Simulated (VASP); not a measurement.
# TbBe2H2 (P6/mmm) in VASP: further runs

TbBe2H2 is run at these levels: PBE; tasks: single point, relaxation of cell and atoms.

Everything below comes from runs of VASP 6.6.1. Logs are shortened: lines on timing, memory, paths and dates and some standing lists are left out, and cuts for length are marked.

## (1) The cell of the first run

The structure is hexagonal, space group P6/mmm (No. 191). The conventional cell has a = 2.688 Å, b = 2.688 Å, c = 5.327 Å, α = 90.00°, β = 90.00°, γ = 120.00°. Within 1.6 Å of Tb (site symmetry 6/mmm) lie 2 H at 1.17 Å. Be (site symmetry -6m2) has 3 Be at 1.55 Å and 6 H at 2.15 Å within 2.2 Å. Within 1.6 Å of H (site symmetry 6mm) lie 1 Tb at 1.17 Å.

The cell was built from a structure type or drawn by symmetry, and may not be a known phase.

## (2) Single point, PBE

Input file INCAR:

```
ALGO = Normal
EDIFF = 1E-6
ENCUT = 600
GGA = PE
GGA_COMPAT = F
ISIF = 2
ISMEAR = 0
LASPH = T
LCHARG = F
LMAXMIX = 6
LREAL = F
LWAVE = F
NBANDS = 16
NELM = 200
PREC = Accurate
SIGMA = 0.1
```

Input file KPOINTS:

```
k-points
0
Gamma
  6 6 4
```

Input file POSCAR:

```
TbBe2H2
1.0
    2.6881831200      0.0000000000      0.0000000000
   -1.3440915600      2.3280348700      0.0000000000
    0.0000000000      0.0000000000      5.3270567000
Tb Be H
1 2 2
Direct
    0.0000000000      0.0000000000      0.5000000000
    0.3333333300      0.6666666700      0.0000000000
    0.6666666700      0.3333333300      0.0000000000
    0.0000000000      0.0000000000      0.2798708800
    0.0000000000      0.0000000000      0.7201291200
```

Potentials or basis: VASP PAW PBE potentials, release 64 (Tb_3, Be, H), 4f in core.

On the command line:

```bash
$ cat potpaw_PBE.64/Tb_3/POTCAR potpaw_PBE.64/Be/POTCAR potpaw_PBE.64/H/POTCAR > POTCAR
$ mpirun -np 1 vasp_std > vasp.out
```

OUTCAR:

```text
EDIFF = 1E-6
   ENCUT = 600
   GGA = PE
   ISIF = 2
   ISMEAR = 0
   LASPH = T
   LREAL = F
   NELM = 200
   PREC = Accurate

 ion  position               nearest neighbor table
   1  0.000  0.000  0.500-   4 1.17   5 1.17   2 3.08   3 3.08   2 3.08   3 3.08   2 3.08   2 3.08
                             3 3.08   3 3.08   3 3.08   3 3.08   2 3.08   2 3.08
   2  0.333  0.667  0.000-   3 1.55   3 1.55   3 1.55   1 3.08   1 3.08   1 3.08   1 3.08   1 3.08
                             1 3.08
   3  0.667  0.333  0.000-   2 1.55   2 1.55   2 1.55   1 3.08   1 3.08   1 3.08   1 3.08   1 3.08
                             1 3.08
   4  0.000  0.000  0.280-   1 1.17
   5  0.000  0.000  0.720-   1 1.17

 -----------------------------------------------------------------------------
|                                                                             |
|           W    W    AA    RRRRR   N    N  II  N    N   GGGG   !!!           |
|           W    W   A  A   R    R  NN   N  II  NN   N  G    G  !!!           |
|           W    W  A    A  R    R  N N  N  II  N N  N  G       !!!           |
|           W WW W  AAAAAA  RRRRR   N  N N  II  N  N N  G  GGG   !            |
|           WW  WW  A    A  R   R   N   NN  II  N   NN  G    G                |
|           W    W  A    A  R    R  N    N  II  N    N   GGGG   !!!           |
|                                                                             |
|     The distance between some ions is very small. Please check the          |
|     nearest-neighbor list in the OUTCAR file.                               |
|     I HOPE YOU KNOW WHAT YOU ARE DOING!                                     |
|                                                                             |
 -----------------------------------------------------------------------------

  LATTYP: Found a hexagonal cell.
 ALAT       =     2.6881831200
 C/A-ratio  =     1.9816569267

  Lattice vectors:

 A1 = (   2.6881831200,   0.0000000000,   0.0000000000)
 A2 = (  -1.3440915600,   2.3280348700,   0.0000000000)
 A3 = (   0.0000000000,   0.0000000000,   5.3270567000)

Analysis of symmetry for initial positions (statically):
=====================================================================
 Subroutine PRICEL returns:
 Original cell was already a primitive cell.

 Routine SETGRP: Setting up the symmetry group for a
 hexagonal supercell.

 Subroutine GETGRP returns: Found 24 space group operations
 (whereof 24 operations were pure point group operations)
 out of a pool of 24 trial point group operations.

The static configuration has the point symmetry D_6h.

Analysis of symmetry for dynamics (positions and initial velocities):
=====================================================================
 Subroutine PRICEL returns:
[... 124 lines left out ...]
   EMIN   =  10.00;   EMAX   =-10.00  energy-range for DOS
   EFERMI =   0.00;   METHOD = LEGACY
   ISMEAR =     0;   SIGMA  =   0.10  broadening in eV -4-tet -1-fermi 0-gaus
   EFERMI_NEDOS =   21; number of points for ismear=-14 and -15
   IALGO  =     38    algorithm
   IMIX   =      4    mixing-type and parameters
     AMIX     =   0.40;   BMIX     =  1.00
     AMIX_MAG =   1.60;   BMIX_MAG =  1.00
  volume/ion in A,a.u.               =       6.67        44.99
  Fermi-wavevector in a.u.,A,eV,Ry     =   1.254469  2.370603 21.411396  1.573693
  Thomas-Fermi vector in A             =   2.388273
   LORBIT       =      0    0 simple, 1 ext, 2 COOP (PROOUT), +10 PAW based schemes
   GGA     = PE    functional components
   LHFCALC =     F    Hartree Fock is set to
   AEXX    =    0.0000 exact exchange contribution
   IVDW    =     0    specifies the selected vdW correction
   LEPSILON=     F    determine dielectric tensor
   LRPA    =     F    only Hartree local field effects (RPA)
 non-spin polarized calculation
 Gauss-broadening in eV      SIGMA  =   0.10
  energy-cutoff  :      600.00
  volume of cell :       33.34
 maximum number of plane-waves:      1150
 NGX is ok and might be reduce to    24
   NGX = 11   NGY = 11   NGZ = 21

 number of electron      15.0000000 magnetization

 Free energy of the ion-electron system (eV)
  ---------------------------------------------------
  ext. energy  EPLUGINS =         0.00000000
  ---------------------------------------------------
  free energy    TOTEN  =         5.04571102 eV

  energy without entropy =        5.05444394  energy(sigma->0) =        5.05007748

 E-fermi :   7.0942     XC(G=0): -12.0947

 val. band max:        7.0413490798   @ k =   0.3333   0.0000   0.0000
 cond. band min:       7.1420582454   @ k =   0.0000   0.0000   0.0000
 fundamental gap:      0.1007091656
 Fermi energy:         7.0941879910

 k-point     1 :       0.0000    0.0000    0.0000
  band No.  band energies     occupation
      1     -19.3453      2.00000
      2     -12.4076      2.00000
      3     -12.4076      2.00000
      4      -4.1860      2.00000
      5       2.4218      2.00000
      6       2.6168      2.00000
[... 376 lines left out ...]
      3     -16.2943      2.00000
      4       1.1268      2.00000
      5       2.1202      2.00000
      6       3.6396      2.00000
[... 8 lines left out ...]
     15      18.1150      0.00000
     16      20.4871      0.00000

------------------------ aborting loop because EDIFF is reached ----------------------------------------

  FORCE on cell =-STRESS in cart. coord.  units (eV):
  Direction    XX          YY          ZZ          XY          YZ          ZX
  --------------------------------------------------------------------------------------
  -------------------------------------------------------------------------------------
  Total       27.8370327     27.8370327     54.6836933      0.0000000      0.0000000      0.0000000
  in kB     1337.8205799   1337.8205777   2628.0448430      0.0000000      0.0000000      0.0000000
  external PRESSURE =    1767.8953335 kB  Pullay stress =       0.0000000 kB

 VOLUME and BASIS-vectors are now :
 -----------------------------------------------------------------------------
  energy-cutoff  :      600.00
  volume of cell :       33.34
      direct lattice vectors                 reciprocal lattice vectors
     2.688183120  0.000000000  0.000000000     0.371998467  0.214773415  0.000000000
    -1.344091560  2.328034870  0.000000000     0.000000000  0.429546831  0.000000000
     0.000000000  0.000000000  5.327056700     0.000000000  0.000000000  0.187720923

 POSITION                                       TOTAL-FORCE (eV/Angst)
 -----------------------------------------------------------------------------------
      0.00000      0.00000      2.66353        -0.000000     -0.000000      0.000000
     -0.00000      1.55202      0.00000         0.000000      0.000000      0.000000
      1.34409      0.77601      0.00000        -0.000000      0.000000      0.000000
      0.00000      0.00000      1.49089        -0.000000     -0.000000    -24.617874
      0.00000      0.00000      3.83617         0.000000     -0.000000     24.617874
 -----------------------------------------------------------------------------------
    total drift:                                0.000000      0.000000     -0.000000

  FREE ENERGIE OF THE ION-ELECTRON SYSTEM (eV)
  ---------------------------------------------------
  free  energy   TOTEN  =         5.0457110243 eV

  energy  without entropy=        5.0544439361  energy(sigma->0) =        5.05007748
```

Run time: 8.8 s. Hardware: 1 thread of Intel Xeon 6975P-C (Granite Rapids), shared host; peak memory 0.18 GiB.

Results:

```
Free energy            : 5.0457 eV
Pressure               : 176.8 GPa
Largest force          : 24.618 eV/Å
Band gap on the k mesh : zero (an odd number of electrons rules out a gap without spin polarisation)
```

Forces in eV/Å, atoms in the order of the input:
```
Tb    0.000   0.000   0.000
Be    0.000   0.000   0.000
Be    0.000   0.000   0.000
H     0.000   0.000 -24.618
H     0.000   0.000  24.618
```

Caveat: the k points lie up to 0.45 Å⁻¹ apart, too coarse for converged energies and pressures of a metal; atoms lie so close that the PAW spheres overlap strongly, which falsifies energies and pressures; spin-orbit coupling is left out, which moves the levels of the heavy elements; the 4f electrons are frozen in the core, so they carry no moment and show no levels; forces of over 1 eV/Å act on the atoms, so gaps and moduli don't describe the material at rest. Spin polarisation is off, so any magnetic state and its effect on volume and gap are missing.

(Continued in part 2 of 2.)
